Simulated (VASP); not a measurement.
Consider the following.

```xyz
4
Lattice="5.2938 0.0000 0.0000 0.0000 3.7486 0.0000 0.0000 0.0000 3.7486" Properties=species:S:1:pos:R:3 pbc="T T T"
Zn     0.0000     0.0000     0.0000
Zn     2.6469     1.8743     1.8743
S      1.3234     0.0000     1.8743
S      3.9703     1.8743     0.0000
```

Level of theory: LDA (Ceperley-Alder, Perdew-Zunger), VASP's LDA PAW potentials (set 64) (plane waves; VASP). Run with 400 eV cut-off, 4×5×5 Γ-centred mesh, Gaussian smearing of 0.050 eV, potentials Zn S.

Question: Estimate the energy per atom (σ→0), band gap (on the k-mesh).

Answer: 
```
Quantity                           Value
------------------------  --------------
band gap (on the k-mesh)         2.15 eV
energy per atom (σ→0)     -4.101 eV/atom
```

The absolute energy has meaning only against runs of the same code, potentials and settings.

The compound is ZnS in the zinc blende structure. It was relaxed first, which changed the volume by -6 %. The start is the result of an earlier pass.
